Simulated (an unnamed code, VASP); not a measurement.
# PtSe2: VASP beside the unnamed code, part 2 of 2

Wanted: the spread between two codes on one cell, functional and k mesh. The cell is generated by rule, not measured, and may not be a known phase. The cell is taken from a series of runs on this material, whose earlier steps may have relaxed, scaled, displaced or heated it; both programs get it as it stands.

VASP 6.6.1 and the unnamed code.

So far. Step 2 (VASP: single point, LDA, pair 1): The run ends at a pressure of -2.55 GPa, with forces up to 2.0 eV/Å. Step 3 (unnamed code: single point, LDA, pair 1): The run ends at a pressure of -2.79 GPa, with forces up to 2.0 eV/Å.

## (5) VASP: single point, LDA, pair 2

Level of this step: LDA; plane waves and PAW (Pt, Se); invented cell (VASP).

With cell and atoms fixed, the geometry can't cause a difference; cores, projectors, grids and the points listed under the comparison can.

File INCAR:

```
SYSTEM = PtSe2
PREC = Accurate
ENCUT = 500
EDIFF = 1E-06
NELM = 120
ISMEAR = 1
SIGMA = 0.2
LREAL = .FALSE.
ALGO = Normal
GGA = PW92
NBANDS = 56
LASPH = .TRUE.
LORBIT = 11
LWAVE = .FALSE.
LCHARG = .FALSE.
ISIF = 2
GGA_COMPAT = .FALSE.
KPAR = 2
```

File POSCAR:

```
PtSe2
1.0
    0.0000000000      0.0000000000      3.9630057640
    5.6340289577      0.0000000000      0.0000000000
    0.0000000000     11.2680579154      0.0000000000
Pt Se
4 8
Direct
    1.0000000000      0.9701900337      0.9866372431
    1.0000000000      0.0298099663      0.5133627569
    0.5000000000      0.4701900337      0.2633627569
    0.5000000000      0.5298099663      0.7366372431
    1.0000000000      0.3817925410      0.1156652001
    1.0000000000      0.2379503069      0.6942062239
    1.0000000000      0.7499359620      0.3166748504
    1.0000000000      0.6303211900      0.8734537257
    0.5000000000      0.8817925410      0.1343347999
    0.5000000000      0.7379503069      0.5557937761
    0.5000000000      0.1303211900      0.3765462743
    0.5000000000      0.2499359620      0.9333251496
```

File KPOINTS:

```
Automatic mesh
0
Gamma
10 6 4
0 0 0
```

The projector-augmented-wave data sets are Pt and Se (LDA family, release 64).

Launch:

```sh
mpirun -np 2 vasp_std
```

Numbers of over 12 decimals in the logs are rounded to 6 here.

Log:

```text
[banner, memory and clock lines left out]
running    2 mpi-ranks, on    1 nodes
[...]
[... a notice as in an earlier step ...]

 LDA part: xc-table for (Slater(with rela. corr.)+PW92), standard interpolation
 POSCAR, INCAR and KPOINTS ok, starting setup
[...]
entering main loop
       N       E                     dE             d eps       ncg     rms          rms(c)
DAV:   1     0.497245431492E+03    0.49725E+03   -0.38860E+04  8064   0.136E+03
DAV:   2    -0.270910920886E+02   -0.52434E+03   -0.50438E+03  9392   0.259E+02
DAV:   3    -0.652579514396E+02   -0.38167E+02   -0.36693E+02  9616   0.659E+01
DAV:   4    -0.661268550636E+02   -0.86890E+00   -0.86404E+00  9320   0.107E+01
[...]
DAV:  13    -0.633806113159E+02    0.34977E-05   -0.10296E-04  9176   0.410E-02    0.157E-02
DAV:  14    -0.633806117160E+02   -0.40011E-06   -0.13688E-05  8824   0.136E-02    0.784E-03
DAV:  15    -0.633806115183E+02    0.19773E-06   -0.95234E-07  4968   0.584E-03
   1 F= -.63380612E+02 E0= -.63381077E+02  d E =0.139744E-02
```

OUTCAR, selected parts (step 5):

```text
  Total       -1.4375658     -3.4922807    -10.2484261      0.0000000      0.0000000      0.0000000
  in kB       -9.1547284    -22.2395951    -65.2641834      0.0000000      0.0000000      0.0000000
  external PRESSURE =     -32.2195023 kB  Pullay stress =       0.0000000 kB

 POSITION                                       TOTAL-FORCE (eV/Angst)
 -----------------------------------------------------------------------------------
      5.46608     11.11749      0.00000         2.235102      2.033430      0.000000
      0.16795      5.78460      0.00000        -1.607448     -1.237194      0.000000
      2.64906      2.96759      1.98150         2.235102     -2.033430      0.000000
      2.98496      8.30047      1.98150        -1.607448      1.237194      0.000000
      2.15103      1.30332      0.00000        -0.738309      0.952577      0.000000
      1.34062      7.82236      0.00000         0.770372     -0.421693      0.000000
      4.22516      3.56831      0.00000        -0.838021      0.512936      0.000000
      3.55125      9.84213      0.00000         0.178305     -1.359357      0.000000
      4.96804      1.51369      1.98150        -0.738309     -0.952577      0.000000
      4.15763      6.26272      1.98150         0.770372      0.421693      0.000000
      0.73423      4.24295      1.98150         0.178305      1.359357      0.000000
      1.40815     10.51676      1.98150        -0.838021     -0.512936      0.000000
 -----------------------------------------------------------------------------------
    total drift:                               -0.000109     -0.000000      0.000000

  FREE ENERGIE OF THE ION-ELECTRON SYSTEM (eV)
  ---------------------------------------------------
  free  energy   TOTEN  =       -63.3806115183 eV

  energy  without entropy=      -63.3820089630  energy(sigma->0) =      -63.38107733

[... 2 parts as in an earlier step ...]

[... 1 further part left out ...]
[key lines of the parts left out:]
E-fermi :   5.7582
```

The run ends at a pressure of -3.22 GPa, with forces up to 3.0 eV/Å.

## (6) the unnamed code: single point, LDA, pair 2

The same cell, functional (in two slightly different forms), mesh and smearing now go to the unnamed code, which takes its cutoff from its data sets.

The cell is taken from a series of runs on this material, whose earlier steps may have relaxed, scaled, displaced or heated it; both programs get it as it stands.

File input.yaml:

```yaml
crystal:
  lattice:
    - [0.0, 0.0, 3.963005764]
    - [5.6340289577, 0.0, 0.0]
    - [0.0, 11.2680579154, 0.0]
  atoms:
    - { symbol: Pt, position: [0.0, -0.0298099663, -0.0133627569] }
    - { symbol: Pt, position: [0.0, 0.0298099663, 0.5133627569] }
    - { symbol: Pt, position: [0.5, 0.4701900337, 0.2633627569] }
    - { symbol: Pt, position: [0.5, 0.5298099663, 0.7366372431] }
    - { symbol: Se, position: [0.0, 0.381792541, 0.1156652001] }
    - { symbol: Se, position: [0.0, 0.2379503069, 0.6942062239] }
    - { symbol: Se, position: [0.0, 0.749935962, 0.3166748504] }
    - { symbol: Se, position: [0.0, 0.63032119, 0.8734537257] }
    - { symbol: Se, position: [0.5, 0.881792541, 0.1343347999] }
    - { symbol: Se, position: [0.5, 0.7379503069, 0.5557937761] }
    - { symbol: Se, position: [0.5, 0.13032119, 0.3765462743] }
    - { symbol: Se, position: [0.5, 0.249935962, 0.9333251496] }
kpoints:
  mp_grid: { grid: [10, 6, 4] }
hamiltonian:
  xc: lda
scf:
  occupations: { method: methfessel_paxton, width: 0.2 }
output:
  forces: true
  stress: true
  eigenvalues: true
```

Launch:

```sh
dft run input.yaml --threads 8 --pin off --max-ram 14336MiB --backend cpu --events-out ev --progress --plain --runs-dir out
```

Log:

```text
[...]
Crystal: 12 atoms, lattice volume = 251.590 Å³
Basis set: ecut = 420 eV, 4919 PW (Γ)
Bands: 120, of which v1, the nominal top of the filled ones, is band 100 counted from 1 (99 counted from 0)
Symmetry: 4 space group operations
[...]
k-points: 72 of 240 (time reversal used)
[...]
k-point 0: bands = [... 96 lower, 11.7923, 11.9644, 12.0459, 12.0949, 12.5814, 12.6578, 12.7791, 13.3912, ... 16 higher]
  k-point 1: bands = [... 96 lower, 11.6163, 11.8032, 12.0410, 12.0503, 12.4794, 12.5683, 12.8827, 13.1837, ... 16 higher]
  k-point 2: bands = [... 96 lower, 11.5872, 11.6798, 12.0462, 12.0598, 12.1557, 12.5889, 13.0279, 13.1191, ... 16 higher]
  k-point 71: bands = [... 96 lower, 11.3190, 11.3190, 11.5451, 11.5451, 12.1705, 12.1705, 13.0536, 13.0536, ... 16 higher]
[key lines of the parts left out:]
SCF converged after 7 iterations
Free energy (F): -92046.113362 eV
Fermi energy:    12.020721 eV
P = ⅓ Tr σ = -3.4532 GPa (-34.532 kbar)
```

Elapsed: 49 s, on 8 threads of Arm Neoverse N1, shared host; peak memory 2.2 GiB.

The run ends at a pressure of -3.45 GPa, with forces up to 3.0 eV/Å.

## (7) Comparison

What differs besides the data sets and the points named for the pairs above, as far as they apply: the data sets hold 200 valence electrons in the unnamed code (on its default PAW (the set named soft_2) files) and 88 in VASP. Total energies have different zeros and are not compared.

Compared:

```csv
quantity,unnamed code,VASP,difference
pressure (GPa),-3.45,-3.22,-0.23
```

Forces on 8 of the 12 atoms, those with the largest forces and the largest differences (eV/Å; atoms numbered as in POSCAR):

```csv
atom,"unnamed code x, y, z","VASP x, y, z"
Pt1,"2.227, 2.030, 0.000","2.235, 2.033, 0.000"
Pt2,"-1.604, -1.230, 0.000","-1.607, -1.237, 0.000"
Pt3,"2.227, -2.030, 0.000","2.235, -2.033, 0.000"
Pt4,"-1.604, 1.230, 0.000","-1.607, 1.237, 0.000"
Se6,"0.768, -0.447, 0.000","0.770, -0.422, 0.000"
Se8,"0.203, -1.352, 0.000","0.178, -1.359, 0.000"
Se9,"-0.744, -0.964, 0.000","-0.738, -0.953, 0.000"
Se11,"0.203, 1.352, 0.000","0.178, 1.359, 0.000"
```

The forces differ by 10.0 meV/Å r.m.s., which is 1.0 % of the r.m.s. force of 1.009 eV/Å (both taken over all components).

## (8) What came out

```yaml
r_m_s_force_difference_single_point_lda_pair_1: 1.1 % of the r.m.s. force
r_m_s_force_difference_single_point_lda_pair_2: 0.99 % of the r.m.s. force
```

In words: The r.m.s. force difference is 1.1 % of the r.m.s. force (single point, LDA, pair 1), within the 3 % picked in this series as the mark of a large difference. The data sets hold unlike numbers of valence electrons (200 in the unnamed code and 88 in VASP), so part of the differences may come from the potentials. How closely two codes agree says nothing of how well the functional describes the real material.

[Lines on the potential files, build, host, timing and source positions are cut from VASP's logs without a mark.]

[Logs are printed without paths, hosts, clocks, repeated set-up lines and the standing remarks that a program may print on its own settings, such as how far it seeks lower states.]

[Hosts, paths, dates, database ids (printed as entryN), source tags and the programs' standing remarks are cut or masked in the printed files.]

[VASP runs that did not converge can be left out without a line of their own.]
